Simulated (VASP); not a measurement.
## InSb (F-43m) under uniaxial stress along [001]

Wanted: the response of InSb to uniaxial stress along [001], as a table, with a fit that predicts a row left out.

Calculated with VASP 6.6.1; PBEsol; plane waves and PAW (In_d, Sb), in the first sound run; inputs show where later runs differ.

Most raw output is cut from this account.

## Step 1: Set-up

It takes space group F-43m (No. 216, cubic). The conventional cell has a = 6.479 Å, b = 6.479 Å, c = 6.479 Å, α = 90.00°, β = 90.00°, γ = 90.00°. Nearest to In lie 4 Sb at 2.81 Å. Nearest to Sb lie 4 In at 2.81 Å. Farther neighbours are not listed.

## Step 2: Relax the crystal, PBEsol

The series starts from the cell that this level prefers, so that zero strain is near zero stress.

This step took 2 runs in a row; the last is shown.

Level: PBEsol; plane waves and PAW (In_d, Sb).

INCAR

```
SYSTEM = InSb
PREC = Accurate
ENCUT = 450
EDIFF = 1E-07
NELM = 120
ISMEAR = 0
SIGMA = 0.02
LREAL = .FALSE.
ALGO = Normal
GGA = PS
NBANDS = 15
LASPH = .TRUE.
LORBIT = 11
LWAVE = .FALSE.
LCHARG = .FALSE.
KPAR = 16
IBRION = 2
NSW = 40
ISIF = 3
EDIFFG = -0.005
POTIM = 0.4
```

POSCAR

```
InSb
1.0
    0.0000000000      3.2608859926      3.2608859926
    3.2608859926      0.0000000000      3.2608859926
    3.2608859926      3.2608859926      0.0000000000
In Sb
1 1
Direct
    0.0000000000      0.0000000000      0.0000000000
    0.2500000000      0.2500000000      0.2500000000
```

KPOINTS

```
Automatic mesh
0
Gamma
8 8 8
0 0 0
```

The projector-augmented-wave data sets are In_d and Sb (PBE family, release 64).

Launch:

```console
$ mpirun -np 16 vasp_std
```

Wall time 4.4 s (16 MPI ranks of Intel Xeon Platinum 8559C (Emerald Rapids), shared host); peak memory 3.2 GiB; 55 s of CPU time.

This run gave:

```
energy(sigma→0) of the program : -7.6958 eV
stress, compression positive   : xx, yy, zz 0.00, 0.00, 0.00 GPa
volume                         : 69.348 Å³
ionic steps                    : 1
```

## Step 3: Strain across the axis, PBEsol

One member in full: the axis is strained by -0.5 %, and the two directions across it are strained alike until their mean stress is under 0.012 GPa or five steps are spent.

This step took 3 runs, each at a new trial strain with the atoms of the one before; the last is shown.

Level: PBEsol; plane waves and PAW (In_d, Sb); cell typed or built by script.

Changes to INCAR since step 2:

```diff
@@ -15,7 +15,7 @@
 LCHARG = .FALSE.
-KPAR = 16
-IBRION = 2
-NSW = 40
-ISIF = 3
-EDIFFG = -0.005
-POTIM = 0.4
+KPAR = 4
+IBRION = 1
+NSW = 25
+ISIF = 2
+EDIFFG = -0.004
+POTIM = 0.3
```

POSCAR

```
InSb
1.0
    0.0000000000      3.2668994860      3.2445815630
    3.2668994860      0.0000000000      3.2445815630
    3.2668994860      3.2668994860      0.0000000000
In Sb
1 1
Direct
    0.0000000000      0.0000000000      0.0000000000
    0.2500000000      0.2500000000      0.2500000000
```

KPOINTS is that of step 2.

Launch:

```console
$ mpirun -np 4 vasp_std
```

Wall time 8.5 s (4 MPI ranks); peak memory 0.8 GiB.

This run gave:

```
energy(sigma→0) of the program : -7.6957 eV
stress, compression positive   : xx, yy, zz 0.00, 0.00, 0.16 GPa
ionic steps                    : 1
```

## Step 4: Band edges, HSE06

Short lines in KPOINTS_OPT sample the zone centre along and across the axis, for masses, and the other valleys.

Level: HSE06; plane waves and PAW (In_d, Sb); cell typed or built by script.

INCAR

```
SYSTEM = InSb
PREC = Accurate
ENCUT = 450
EDIFF = 1E-06
NELM = 100
ISMEAR = 0
SIGMA = 0.02
LREAL = .FALSE.
ALGO = Normal
LHFCALC = .TRUE.
AEXX = 0.25
GGA = PE
HFSCREEN = 0.2
LASPH = .TRUE.
NBANDS = 14
PRECFOCK = Fast
LWAVE = .FALSE.
LCHARG = .FALSE.
KPAR = 4
```

POSCAR is that of step 3.

KPOINTS

```
Automatic mesh
0
Gamma
4 4 4
0 0 0
```

KPOINTS_OPT

```
Line mode
6
Line-mode
Reciprocal
  0.00000000   0.00000000   0.00000000
  0.02581956   0.02581956   0.00000000

  0.00000000   0.00000000   0.00000000
 -0.00000000  -0.02599716  -0.02599716

  0.31000000   0.31000000   0.00000000
  0.50000000   0.50000000   0.00000000

  0.00000000   0.31000000   0.31000000
  0.00000000   0.50000000   0.50000000

  0.45000000   0.45000000   0.45000000
  0.50000000   0.50000000   0.50000000

  0.45000000   0.00000000   0.00000000
  0.50000000   0.00000000   0.00000000

  0.42500000   0.42500000   0.00000000
  0.42500000   0.45099716   0.02599716

  0.50000000   0.50000000   0.50000000
  0.48161723   0.51838277   0.50000000
```

Launch:

```console
$ mpirun -np 4 vasp_std
```

Elapsed: 4.2 min, on 4 MPI ranks; peak memory 1.2 GiB; 16 min of CPU time.

Read from the output:

| Item | Value |
| --- | --- |
| energy(sigma→0) of the program | -8.3683 eV |

## Step 5: The whole series

Hybrid runs start from orbitals of a short PBEsol run, not shown.

The other members went through these steps as far as the tables show, with the same cutoff and, step by step, the same mesh; 41 runs are not shown. The session took 2.6 core hours (wall time by ranks) on a shared machine.

| strain along the axis (%) | strain across the axis (%) | stress along the axis, tension positive (GPa) | energy above the unstrained row (meV/atom) |
| --- | --- | --- | --- |
| -2.000 | 0.730 | -0.692 | 1.470 |
| -1.500 | 0.549 | -0.516 | 0.805 |
| -1.000 | 0.368 | -0.335 | 0.343 |
| -0.500 | 0.184 | -0.158 | 0.079 |
| 0 | 0.000 | 0.004 | 0.000 |
| 0.500 | -0.198 | 0.166 | 0.086 |
| 1.000 | -0.359 | 0.370 | 0.375 |
| 1.500 | -0.528 | 0.569 | 0.876 |
| 2.000 | -0.696 | 0.773 | 1.592 |

Slopes at zero strain, from cubics through all rows: strain ratio -0.368, stress over strain 35 GPa.

Band edges at HSE06, counted from the valence-band top at Γ, with one row partly withheld:

| strain along the axis (%) | gap (eV) | conduction band at Γ (eV) | Δ or X valley along z (eV) | Δ or X valley along x (eV) | L valley along [111] (eV) | L valley along [-111] (eV) | second valence level below the top (eV) | third valence level below the top (eV) |
| --- | --- | --- | --- | --- | --- | --- | --- | --- |
| -2.000 | 0.388 | 0.388 | 1.588 | 1.798 | 1.073 | 1.073 | 0.140 | 0.140 |
| -1.500 | ? | ? | 1.647 | 1.804 | 1.096 | 1.096 | 0.106 | 0.106 |
| -1.000 | 0.417 | 0.417 | 1.707 | 1.811 | 1.119 | 1.119 | 0.071 | 0.071 |
| -0.500 | 0.433 | 0.433 | 1.767 | 1.819 | 1.141 | 1.141 | 0.036 | 0.036 |
| 0 | 0.449 | 0.449 | 1.826 | 1.826 | 1.162 | 1.162 | 0.000 | 0.000 |
| 0.500 | 0.428 | 0.428 | 1.850 | 1.798 | 1.147 | 1.147 | 0.000 | 0.037 |
| 1.000 | 0.404 | 0.404 | 1.873 | 1.771 | 1.129 | 1.129 | 0.000 | 0.073 |
| 1.500 | 0.380 | 0.380 | 1.896 | 1.744 | 1.111 | 1.111 | 0.000 | 0.109 |
| 2.000 | 0.356 | 0.356 | 1.919 | 1.717 | 1.091 | 1.091 | 0.000 | 0.146 |

Conduction masses, in electron masses:

| strain along the axis (%) | conduction mass at Γ, along the axis | conduction mass at Γ, across it | L [111] mass, longitudinal | L [111] mass, transverse along [1-10] |
| --- | --- | --- | --- | --- |
| -2.000 | 0.025 | 0.029 | 1.604 | 0.096 |
| -1.500 | 0.025 | 0.029 | 1.651 | 0.097 |
| -1.000 | 0.026 | 0.028 | 1.651 | 0.098 |
| -0.500 | 0.026 | 0.027 | 1.634 | 0.098 |
| 0 | 0.027 | 0.027 | 1.653 | 0.099 |
| 0.500 | 0.027 | 0.026 | 1.632 | 0.100 |
| 1.000 | 0.027 | 0.025 | 1.650 | 0.101 |
| 1.500 | 0.028 | 0.024 | 1.681 | 0.102 |
| 2.000 | 0.028 | 0.023 | 1.652 | 0.103 |

## Step 6: A fit to the known rows

The quantity to fit is the conduction level at Γ above the mean of the three top valence levels at HSE06: 0.481, 0.465, 0.457, 0.449, 0.441, 0.428, 0.417, 0.404 eV in the rows shown.

A least-squares parabola through the 8 rows shown, with e the strain in %: E = − 0.001537 e² − 0.01884 e + 0.4487 (eV), r.m.s. residual 9.5e-4 eV.

At e = -1.5 this predicts 0.4735 eV.

## Step 7: Prediction against calculation

The calculation gives 0.4732 eV, so the prediction is 0.0003 eV too high.

## Step 8: Summary of results

| Item | Value |
| --- | --- |
| Poisson ratio | 0.368 |
| Young's modulus along the axis | 35 GPa |
| gap of the unstrained cell, HSE06 | 0.45 eV |
| slope at zero strain of the conduction level at Γ above the mean of the three top valence levels, HSE06 | -19 meV per % |
| error of the predicted row | 0.3 meV |
| valence shear potential \|b\|, HSE06 | 1.76 eV |

**Reading.** As a check, the curvature of the energy gives 34 GPa for the same modulus (energy per volume = E/2 × strain²), 3 % from the slope of the stress. At HSE06 the lowest conduction valley is Γ throughout, and the gap runs between 0.36 and 0.45 eV. Without spin-orbit coupling the three valence levels split by 3|b| times the difference of the strains; the rows within 1 % give |b| = 1.76 eV. The gap at PBEsol is under 0.05 eV in some or all rows and is left out; the elastic columns come from such cells and can be uneven. Hole masses are left out throughout, since the top bands are degenerate or cross in many series; of conduction masses, those of the Γ, L and (for Si and Ge under (001) strain) Δ valleys are kept where they change by under an eighth between rows. HSE06 ran on a coarser mesh than the semilocal levels. Spin-orbit coupling is left out at HSE06, so the valence splittings there lack it. Δ or X levels are the lowest on their line, refined by a parabola unless they lie at X; the gap is read from all points sampled and can differ from the lowest valley by some meV, or by tens of meV where strain moves the valence top off Γ. Temperature, zero-point motion and excitons are left out.

[Lines on the potential files, build, host, timing and source positions are cut from VASP's logs without a mark.]

[Logs are printed without paths, hosts, clocks, repeated set-up lines and the standing remarks that a program may print on its own settings, such as how far it seeks lower states.]

[Hosts, paths, dates, database ids (printed as entryN), source tags and the programs' standing remarks are cut or masked in the printed files.]

[In band tables of VASP the shares of atoms and orbitals are scaled to a sum of 1 inside the atoms' spheres.]
